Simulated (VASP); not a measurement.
# RbSr3 (Fm-3m) in VASP: further runs

The runs below take RbSr3 through single point, relaxation of cell and atoms, with PBEsol.

Program: VASP 6.6.1. These are calculated values, not measurements. Logs are shortened: lines on timing, memory, paths and dates and some standing lists are left out, and cuts for length are marked.

### 1 The cell of the first run

Symmetry: Fm-3m, No. 225, cubic system. Conventional cell: a = 9.666 Å, b = 9.666 Å, c = 9.666 Å, α = 90.00°, β = 90.00°, γ = 90.00°. Rb (site symmetry m-3m) has 14 Sr at 4.19 to 4.83 Å within 5.5 Å. Sr (site symmetry m-3m) has 8 Sr at 4.19 Å and 6 Rb at 4.83 Å within 5.5 Å. Within 5.5 Å of Sr (site symmetry -43m) lie 4 Rb at 4.19 Å and 10 Sr at 4.19 to 4.83 Å.

### 2 Single point, PBEsol

INCAR reads:

```
PREC = Accurate
ENCUT = 520
EDIFF = 1E-6
ISMEAR = 0
SIGMA = 0.1
LREAL = False
LASPH = True
NELM = 60
ALGO = Normal
ISIF = 2
LWAVE = False
LCHARG = True
GGA = PS
LELF = True
LVHAR = True
NBANDS = 28
```

KPOINTS reads:

```
Automatic mesh
0
Gamma
  5 5 5
```

POSCAR reads:

```
RbSr3
1.0
    0.0000000000      4.8329358949      4.8329358949
    4.8329358949      0.0000000000      4.8329358949
    4.8329358949      4.8329358949      0.0000000000
Rb Sr
1 3
Direct
    0.0000000000      0.0000000000      0.0000000000
    0.5000000000      0.5000000000      0.5000000000
    0.2500000000      0.2500000000      0.2500000000
    0.7500000000      0.7500000000      0.7500000000
```

Potentials or basis: VASP PAW PBE potentials, release 64 (Rb_sv, Sr_sv).

On the command line:

```
$ cat potpaw_PBE.64/Rb_sv/POTCAR potpaw_PBE.64/Sr_sv/POTCAR > POTCAR
$ mpirun -np 1 vasp_std > vasp.out
```

OUTCAR:

```text
PREC = Accurate
   ENCUT = 520
   EDIFF = 1E-6
   ISMEAR = 0
   LREAL = False
   LASPH = True
   NELM = 60
   ISIF = 2
   GGA = PS

 ion  position               nearest neighbor table
   1  0.000  0.000  0.000-   4 4.19   4 4.19   4 4.19   3 4.19   4 4.19   3 4.19   3 4.19   3 4.19
                             2 4.83   2 4.83   2 4.83   2 4.83   2 4.83   2 4.83
   2  0.500  0.500  0.500-   3 4.19   3 4.19   3 4.19   3 4.19   4 4.19   4 4.19   4 4.19   4 4.19
                             1 4.83   1 4.83   1 4.83   1 4.83   1 4.83   1 4.83
   3  0.250  0.250  0.250-   1 4.19   1 4.19   1 4.19   1 4.19   2 4.19   2 4.19   2 4.19   2 4.19
                             4 4.83   4 4.83   4 4.83   4 4.83   4 4.83   4 4.83
   4  0.750  0.750  0.750-   2 4.19   2 4.19   2 4.19   1 4.19   2 4.19   1 4.19   1 4.19   1 4.19
                             3 4.83   3 4.83   3 4.83   3 4.83   3 4.83   3 4.83

  LATTYP: Found a face centered cubic cell.
 ALAT       =     9.6658717898

  Lattice vectors:

 A1 = (   0.0000000000,   4.8329358949,   4.8329358949)
 A2 = (   4.8329358949,   0.0000000000,   4.8329358949)
 A3 = (   4.8329358949,   4.8329358949,   0.0000000000)

Analysis of symmetry for initial positions (statically):
=====================================================================
 Subroutine PRICEL returns:
 Original cell was already a primitive cell.

 Routine SETGRP: Setting up the symmetry group for a
 face centered cubic supercell.

 Subroutine GETGRP returns: Found 48 space group operations
 (whereof 48 operations were pure point group operations)
 out of a pool of 48 trial point group operations.

The static configuration has the point symmetry O_h .

Analysis of symmetry for dynamics (positions and initial velocities):
=====================================================================
 Subroutine PRICEL returns:
 Original cell was already a primitive cell.

 Routine SETGRP: Setting up the symmetry group for a
 face centered cubic supercell.

 Subroutine GETGRP returns: Found 48 space group operations
 (whereof 48 operations were pure point group operations)
 out of a pool of 48 trial point group operations.

The dynamic configuration has the point symmetry O_h .

 Subroutine INISYM returns: Found 48 space group operations
 (whereof 48 operations are pure point group operations),
 and found     1 'primitive' translations

----------------------------------------------------------------------------------------

                                     Primitive cell

  volume of cell :     225.7684

  direct lattice vectors                    reciprocal lattice vectors
     0.000000000  4.832935895  4.832935895    -0.103456783  0.103456783  0.103456783
     4.832935895  0.000000000  4.832935895     0.103456783 -0.103456783  0.103456783
     4.832935895  4.832935895  0.000000000     0.103456783  0.103456783 -0.103456783

  length of vectors
     6.834803489  6.834803489  6.834803489     0.179192404  0.179192404  0.179192404

  position of ions in fractional coordinates (direct lattice)
     0.000000000  0.000000000  0.000000000
     0.500000000  0.500000000  0.500000000
     0.250000000  0.250000000  0.250000000
     0.750000000  0.750000000  0.750000000

  ion indices of the primitive-cell ions
   primitive index   ion index
                 1           1
                 2           2
                 3           3
                 4           4

----------------------------------------------------------------------------------------

 KPOINTS: Automatic mesh

Automatic generation of k-mesh.
 Grid dimensions read from file:
 generate k-points for:    5    5    5

 Generating k-lattice:

  Cartesian coordinates                     Fractional coordinates (reciprocal lattice)
    -0.020691357  0.020691357  0.020691357     0.200000000  0.000000000  0.000000000
     0.020691357 -0.020691357  0.020691357     0.000000000  0.200000000  0.000000000
     0.020691357  0.020691357 -0.020691357     0.000000000  0.000000000  0.200000000

  Length of vectors
     0.035838481  0.035838481  0.035838481

  Shift w.r.t. Gamma in fractional coordinates (k-lattice)
     0.000000000  0.000000000  0.000000000

 Subroutine IBZKPT returns following result:
 ===========================================

 Found     10 irreducible k-points:

 Following reciprocal coordinates:
            Coordinates               Weight
  0.000000  0.000000  0.000000      1.000000
  0.200000  0.000000  0.000000      8.000000
  0.400000  0.000000  0.000000      8.000000
  0.200000  0.200000  0.000000      6.000000
  0.400000  0.200000  0.000000     24.000000
 -0.400000  0.200000  0.000000     24.000000
 -0.200000  0.200000  0.000000     12.000000
  0.400000  0.400000  0.000000      6.000000
 -0.400000  0.400000  0.000000     12.000000
 -0.400000  0.400000  0.200000     24.000000
   k-points           NKPTS =     10   k-points in BZ     NKDIM =     10   number of bands    NBANDS=     28
   number of dos      NEDOS =    301   number of ions     NIONS =      4
   total plane-waves  NPLWV = 157464
   dimension x,y,z NGX =    54 NGY =   54 NGZ =   54
   dimension x,y,z NGXF=   108 NGYF=  108 NGZF=  108
   ions per type =               1   3
   NGX,Y,Z   is equivalent  to a cutoff of  13.13, 13.13, 13.13 a.u.
   NGXF,Y,Z  is equivalent  to a cutoff of  26.27, 26.27, 26.27 a.u.
 SYSTEM =  unknown system
   PREC   = accura    normal or accurate (medium, high low for compatibility)
   ISTART =      0    job   : 0-new  1-cont  2-samecut
   ICHARG =      2    charge: 1-file 2-atom 10-const
   ISPIN  =      1    spin polarized calculation?
   LNONCOLLINEAR =      F non collinear calculations
   LSORBIT =      F    spin-orbit coupling
   LASPH  =      T    aspherical Exc in radial PAW
   ENCUT  =  520.0 eV  38.22 Ry    6.18 a.u.  12.71 12.71 12.71*2*pi/ulx,y,z
   NELM   =     60;   NELMIN=  2; NELMDL= -5     # of ELM steps
   EDIFF  = 0.1E-05   stopping-criterion for ELM
   LREAL  =      F    real-space projection
   EDIFFG = 0.1E-04   stopping-criterion for IOM
   NSW    =      0    number of steps for IOM
   IBRION =     -1    ionic relax: 0-MD 1-quasi-New 2-CG
   NFREE  =      0    steps in history (QN), initial steepest desc. (CG)
   ISIF   =      2    stress and relaxation
   ISYM   =      2    0-nonsym 1-usesym 2-fastsym
   POTIM  = 0.5000    time-step for ionic-motion
   TEBEG  =    0.0;   TEEND  =   0.0 temperature during run
   PSTRESS=    0.0 pullay stress
   NELECT =      39.0000    total number of electrons
   NUPDOWN=      -1.0000    fix difference up-down
   EMIN   =  10.00;   EMAX   =-10.00  energy-range for DOS
   EFERMI =   0.00;   METHOD = LEGACY
   ISMEAR =     0;   SIGMA  =   0.10  broadening in eV -4-tet -1-fermi 0-gaus
   EFERMI_NEDOS =   21; number of points for ismear=-14 and -15
   IALGO  =     38    algorithm
   IMIX   =      4    mixing-type and parameters
     AMIX     =   0.40;   BMIX     =  1.00
     AMIX_MAG =   1.60;   BMIX_MAG =  1.00
  volume/ion in A,a.u.               =      56.44       380.89
  Fermi-wavevector in a.u.,A,eV,Ry     =   0.911749  1.722956 11.310338  0.831286
  Thomas-Fermi vector in A             =   2.036065
   LORBIT       =      0    0 simple, 1 ext, 2 COOP (PROOUT), +10 PAW based schemes
   GGA     = PS    functional components
   LHFCALC =     F    Hartree Fock is set to
   AEXX    =    0.0000 exact exchange contribution
   IVDW    =     0    specifies the selected vdW correction
   LEPSILON=     F    determine dielectric tensor
   LRPA    =     F    only Hartree local field effects (RPA)
 non-spin polarized calculation
 Gauss-broadening in eV      SIGMA  =   0.10
  energy-cutoff  :      520.00
  volume of cell :      225.77
 maximum number of plane-waves:      6113
 NGX is ok and might be reduce to    54
   NGX = 25   NGY = 25   NGZ = 25

 number of electron      39.0000000 magnetization

 Free energy of the ion-electron system (eV)
  ---------------------------------------------------
  ext. energy  EPLUGINS =         0.00000000
  ---------------------------------------------------
  free energy    TOTEN  =        -6.01384474 eV

  energy without entropy =       -5.99493574  energy(sigma->0) =       -6.00439024

 E-fermi :   1.3079     XC(G=0):  -7.2426

 val. band max:        1.2771142639   @ k =  -0.4000   0.2000   0.0000
 cond. band min:       1.3662855375   @ k =   0.0000   0.0000   0.0000
 fundamental gap:      0.0891712736
 Fermi energy:         1.3079146441

 k-point     1 :       0.0000    0.0000    0.0000
  band No.  band energies     occupation
      1     -35.5022      2.00000
      2     -35.4995      2.00000
      3     -35.3278      2.00000
      4     -26.5853      2.00000
      5     -17.5005      2.00000
      6     -17.5005      2.00000
[... 20 lines left out ...]
     27       3.9561      0.00000
     28       3.9589      0.00000

 k-point     2 :       0.2000    0.0000    0.0000
  band No.  band energies     occupation
      1     -35.5018      2.00000
      2     -35.4997      2.00000
      3     -35.3279      2.00000
      4     -26.5853      2.00000
      5     -17.5066      2.00000
      6     -17.5028      2.00000
[... 20 lines left out ...]
     27       3.7175      0.00000
     28       3.8523      0.00000

 k-point     3 :       0.4000    0.0000    0.0000
  band No.  band energies     occupation
      1     -35.5011      2.00000
      2     -35.5003      2.00000
      3     -35.3281      2.00000
      4     -26.5853      2.00000
      5     -17.5058      2.00000
      6     -17.5058      2.00000
[... 20 lines left out ...]
     27       3.1292      0.00000
     28       3.1292      0.00000

 k-point     4 :       0.2000    0.2000    0.0000
  band No.  band energies     occupation
      1     -35.5018      2.00000
      2     -35.4997      2.00000
      3     -35.3280      2.00000
      4     -26.5853      2.00000
      5     -17.5115      2.00000
      6     -17.5115      2.00000
[... 144 lines left out ...]
     27       3.5243      0.00000
     28       3.5243      0.00000

 k-point     9 :      -0.4000    0.4000    0.0000
  band No.  band energies     occupation
      1     -35.5008      2.00000
      2     -35.5004      2.00000
      3     -35.3283      2.00000
      4     -26.5854      2.00000
      5     -17.5214      2.00000
      6     -17.5205      2.00000
[... 20 lines left out ...]
     27       3.2448      0.00000
     28       3.6434      0.00000

 k-point    10 :      -0.4000    0.4000    0.2000
  band No.  band energies     occupation
      1     -35.5008      2.00000
      2     -35.5004      2.00000
      3     -35.3282      2.00000
      4     -26.5853      2.00000
      5     -17.5226      2.00000
      6     -17.5080      2.00000
[... 20 lines left out ...]
     27       3.1927      0.00000
     28       3.5745      0.00000

------------------------ aborting loop because EDIFF is reached ----------------------------------------

  FORCE on cell =-STRESS in cart. coord.  units (eV):
  Direction    XX          YY          ZZ          XY          YZ          ZX
  --------------------------------------------------------------------------------------
  -------------------------------------------------------------------------------------
  Total        0.3510892      0.3510892      0.3510892      0.0000000      0.0000000     -0.0000000
  in kB        2.4915235      2.4915235      2.4915235      0.0000000      0.0000000     -0.0000000
  external PRESSURE =       2.4915235 kB  Pullay stress =       0.0000000 kB

 VOLUME and BASIS-vectors are now :
 -----------------------------------------------------------------------------
  energy-cutoff  :      520.00
  volume of cell :      225.77
      direct lattice vectors                 reciprocal lattice vectors
     0.000000000  4.832935895  4.832935895    -0.103456783  0.103456783  0.103456783
     4.832935895  0.000000000  4.832935895     0.103456783 -0.103456783  0.103456783
     4.832935895  4.832935895  0.000000000     0.103456783  0.103456783 -0.103456783

 POSITION                                       TOTAL-FORCE (eV/Angst)
 -----------------------------------------------------------------------------------
      0.00000      0.00000      0.00000         0.000000      0.000000      0.000000
      4.83294      4.83294      4.83294         0.000000      0.000000      0.000000
      2.41647      2.41647      2.41647        -0.000000      0.000000     -0.000000
      7.24940      7.24940      7.24940        -0.000000     -0.000000      0.000000
 -----------------------------------------------------------------------------------
    total drift:                                0.000000      0.000000     -0.000000

  FREE ENERGIE OF THE ION-ELECTRON SYSTEM (eV)
  ---------------------------------------------------
  free  energy   TOTEN  =        -6.0138447439 eV

  energy  without entropy=       -5.9949357437  energy(sigma->0) =       -6.00439024
```

Run time: 63 s. Hardware: 1 thread of Intel Xeon 6975P-C (Granite Rapids), shared host; peak memory 0.39 GiB.

What came out:

```
Free energy            : -6.0138 eV
Pressure               : 0.2 GPa
Band gap on the k mesh : zero (an odd number of electrons rules out a gap without spin polarisation)
```

Caveat: the PAW data sets were made with another functional, which shifts forces and pressure a little.

(Part 1 of 2 ends here.)
